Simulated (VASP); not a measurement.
Method: r2SCAN meta-GGA, VASP's PBE PAW potentials (set 64) (plane waves; VASP).

VASP ran on this input.

KPOINTS:
```
Automatic mesh
0
Gamma
24 24 24
0 0 0
```

File POSCAR:
```
H
1.0
  0.0000000000   1.1376558382   1.1376558382
  1.1376558382   0.0000000000   1.1376558382
  1.1376558382   1.1376558382   0.0000000000
H
1
Cartesian
  1.1376558382   1.1376558382   0.0000000000
```

**INCAR**
```
ALGO  =  Normal
EDIFF  =  1E-6
EDIFFG  =  -0.01
ENCUT  =  400
IBRION  =  2
ISIF  =  3
ISMEAR  =  1
LASPH  =  .TRUE.
LCHARG  =  .FALSE.
LMIXTAU  =  .TRUE.
LREAL  =  .FALSE.
LWAVE  =  .FALSE.
METAGGA  =  R2SCAN
NELM  =  100
NSW  =  60
PREC  =  Accurate
SIGMA  =  0.1
SYSTEM  =  H
```

POTCAR, in this order: H (PBE.64 set). Program: vasp_std.

What VASP printed:

### OUTCAR
```
 ion  position               nearest neighbor table
   1  0.000  0.000  0.000-
  LATTYP: Found a face centered cubic cell.
 ALAT       =     2.2753116764
 Subroutine PRICEL returns:
 Original cell was already a primitive cell.
 Subroutine GETGRP returns: Found 48 space group operations
The static configuration has the point symmetry O_h .
The dynamic configuration has the point symmetry O_h .
 Subroutine INISYM returns: Found 48 space group operations
 Subroutine IBZKPT returns following result:
 Found    413 irreducible k-points:

 Following reciprocal coordinates:
            Coordinates               Weight
  0.000000  0.000000  0.000000      1.000000
  0.041667  0.000000  0.000000      8.000000
  0.083333  0.000000  0.000000      8.000000
  0.125000  0.000000  0.000000      8.000000
  0.166667  0.000000  0.000000      8.000000
  0.208333  0.000000  0.000000      8.000000
  0.250000  0.000000  0.000000      8.000000
  0.291667  0.000000  0.000000      8.000000
  0.333333  0.000000  0.000000      8.000000
  0.375000  0.000000  0.000000      8.000000
  0.416667  0.000000  0.000000      8.000000
  0.458333  0.000000  0.000000      8.000000
  0.500000  0.000000  0.000000      4.000000
  0.041667  0.041667  0.000000      6.000000
  0.083333  0.041667  0.000000     24.000000
  0.125000  0.041667  0.000000     24.000000
  0.166667  0.041667  0.000000     24.000000
  0.208333  0.041667  0.000000     24.000000
  0.250000  0.041667  0.000000     24.000000
  0.291667  0.041667  0.000000     24.000000
  0.333333  0.041667  0.000000     24.000000
  0.375000  0.041667  0.000000     24.000000
  0.416667  0.041667  0.000000     24.000000
  0.458333  0.041667  0.000000     24.000000
  0.500000  0.041667  0.000000     24.000000
 -0.458333  0.041667  0.000000     24.000000
 -0.416667  0.041667  0.000000     24.000000
 -0.375000  0.041667  0.000000     24.000000
 -0.333333  0.041667  0.000000     24.000000
 -0.291667  0.041667  0.000000     24.000000
 -0.250000  0.041667  0.000000     24.000000
 -0.208333  0.041667  0.000000     24.000000
 -0.166667  0.041667  0.000000     24.000000
 -0.125000  0.041667  0.000000     24.000000
 -0.083333  0.041667  0.000000     24.000000
 -0.041667  0.041667  0.000000     12.000000
  0.083333  0.083333  0.000000      6.000000
  0.125000  0.083333  0.000000     24.000000
  0.166667  0.083333  0.000000     24.000000
  0.208333  0.083333  0.000000     24.000000
   k-points           NKPTS =    413   k-points in BZ     NKDIM =    413   number of bands    NBANDS=      4
   number of dos      NEDOS =    301   number of ions     NIONS =      1
   total plane-waves  NPLWV =   1000
   dimension x,y,z NGX =    10 NGY =   10 NGZ =   10
   dimension x,y,z NGXF=    20 NGYF=   20 NGZF=   20
   ions per type =               1
   PREC   = accura    normal or accurate (medium, high low for compatibility)
   ISTART =      0    job   : 0-new  1-cont  2-samecut
   ICHARG =      2    charge: 1-file 2-atom 10-const
   ISPIN  =      1    spin polarized calculation?
   LNONCOLLINEAR =      F non collinear calculations
   LSORBIT =      F    spin-orbit coupling
   INIWAV =      1    electr: 0-lowe 1-rand  2-diag
   ENCUT  =  400.0 eV  29.40 Ry    5.42 a.u.   2.62  2.62  2.62*2*pi/ulx,y,z
   NELM   =    100;   NELMIN=  2; NELMDL= -5     # of ELM steps
   EDIFF  = 0.1E-05   stopping-criterion for ELM
   LREAL  =      F    real-space projection
   NLSPLINE    = F    spline interpolate recip. space projectors
   LMAXMIX     =    2 max onsite mixed and CHGCAR
   VOSKOWN=      0    Vosko Wilk Nusair interpolation
...
```

**OSZICAR**
```
       N       E                     dE             d eps       ncg     rms          rms(c)
DAV:   1    -0.233428137369E+01   -0.23343E+01   -0.15325E+02  3936   0.778E+01
DAV:   2    -0.235603661476E+01   -0.21755E-01   -0.21649E-01  4176   0.361E+00
DAV:   3    -0.235604058990E+01   -0.39751E-05   -0.39751E-05  3964   0.382E-02
DAV:   4    -0.235604059010E+01   -0.20040E-09   -0.35840E-10  4120   0.958E-05
DAV:   5    -0.235604059005E+01    0.45059E-10   -0.19785E-14  3168   0.156E-07    0.418E-01
DAV:   6    -0.201307243353E+01    0.34297E+00   -0.42607E-02  3312   0.133E+00    0.242E-01
DAV:   7    -0.208774594892E+01   -0.74674E-01   -0.37366E-02  3304   0.106E+00    0.195E-01
DAV:   8    -0.209241733387E+01   -0.46714E-02   -0.51897E-03  3320   0.459E-01    0.988E-02
DAV:   9    -0.208902226755E+01    0.33951E-02   -0.27969E-03  3304   0.392E-01    0.356E-02
DAV:  10    -0.208908410675E+01   -0.61839E-04   -0.55616E-05  3860   0.634E-02    0.234E-02
DAV:  11    -0.208908636350E+01   -0.22567E-05   -0.48952E-06  3396   0.166E-02    0.215E-02
DAV:  12    -0.208909785540E+01   -0.11492E-04   -0.49330E-06  3360   0.190E-02    0.101E-02
DAV:  13    -0.208910100570E+01   -0.31503E-05   -0.10493E-06  3620   0.801E-03    0.454E-03
DAV:  14    -0.208910124611E+01   -0.24041E-06   -0.28924E-07  1668   0.365E-03
   1 F= -.20891012E+01 E0= -.20891041E+01  d E =-.208910E+01
       N       E                     dE             d eps       ncg     rms          rms(c)
DAV:   1    -0.208941256247E+01   -0.31156E-03   -0.44550E-04  3312   0.164E-01    0.128E-02
DAV:   2    -0.208941593220E+01   -0.33697E-05   -0.27871E-05  3304   0.350E-02    0.641E-03
DAV:   3    -0.208941205667E+01    0.38755E-05   -0.29611E-05  3304   0.329E-02    0.386E-03
DAV:   4    -0.208942486854E+01   -0.12812E-04   -0.78131E-06  3304   0.178E-02    0.260E-04
DAV:   5    -0.208942495064E+01   -0.82102E-07   -0.19089E-08  1772   0.132E-03
   2 F= -.20894250E+01 E0= -.20894297E+01  d E =-.323705E-03
       N       E                     dE             d eps       ncg     rms          rms(c)
DAV:   1    -0.208965576024E+01   -0.23089E-03   -0.18262E-03  3308   0.337E-01    0.247E-02
DAV:   2    -0.208967037753E+01   -0.14617E-04   -0.11506E-04  3308   0.712E-02    0.122E-02
DAV:   3    -0.208965810073E+01    0.12277E-04   -0.11521E-04  3304   0.654E-02    0.760E-03
DAV:   4    -0.208970614157E+01   -0.48041E-04   -0.29959E-05  3304   0.351E-02    0.523E-04
DAV:   5    -0.208970634862E+01   -0.20704E-06   -0.70775E-08  2548   0.256E-03
   3 F= -.20897063E+01 E0= -.20897147E+01  d E =-.605103E-03
```

OUTCAR:
```
------------------------ aborting loop because EDIFF is reached ----------------------------------------
  FORCE on cell =-STRESS in cart. coord.  units (eV):
  Direction    XX          YY          ZZ          XY          YZ          ZX
  --------------------------------------------------------------------------------------
  Total       -0.0007372     -0.0007372     -0.0007372     -0.0000000      0.0000000      0.0000000
  in kB       -0.4103443     -0.4103443     -0.4103443     -0.0000000      0.0000000      0.0000000
  external PRESSURE =      -0.4103443 kB  Pullay stress =       0.0000000 kB
  volume of cell :        2.88
      direct lattice vectors                 reciprocal lattice vectors
    -0.000000000  1.129045329  1.129045329    -0.442852016  0.442852016  0.442852016
     1.129045329  0.000000000  1.129045329     0.442852016 -0.442852016  0.442852016
     1.129045329  1.129045329 -0.000000000     0.442852016  0.442852016 -0.442852016
 POSITION                                       TOTAL-FORCE (eV/Angst)
 -----------------------------------------------------------------------------------
      0.00000      0.00000      0.00000        -0.000000      0.000000      0.000000
 -----------------------------------------------------------------------------------
    total drift:                               -0.000000      0.000000     -0.000000
  FREE ENERGIE OF THE ION-ELECTRON SYSTEM (eV)
  ---------------------------------------------------
  free  energy   TOTEN  =        -2.0897063486 eV

  energy  without entropy=       -2.0897313237  energy(sigma->0) =       -2.08971467

 reached required accuracy - stopping structural energy minimisation
```
(Selected blocks of OUTCAR.)

File CONTCAR:
```
H
   1.00000000000000
    -0.0000000000000000    1.1290453289735183    1.1290453289735183
     1.1290453289735183    0.0000000000000000    1.1290453289735183
     1.1290453289735183    1.1290453289735183   -0.0000000000000000
  H
     1
Direct
     0.0000000000000000    0.0000000000000000    0.0000000000000000
```

Energy and stress use the plane-wave basis of the starting cell.

The structure derives from an H entry (Fm-3m) of the Crystallography Open Database, taken with a single H atom per lattice point. Real solid hydrogen at ordinary pressure consists of H2 molecules, so this is a hypothetical monatomic metal, run without spin polarization. Its cell has shrunk far below the entry's and doesn't describe the measured solid. Symmetry was kept, so distortions that lower it aren't found. The start is the result of an earlier pass.
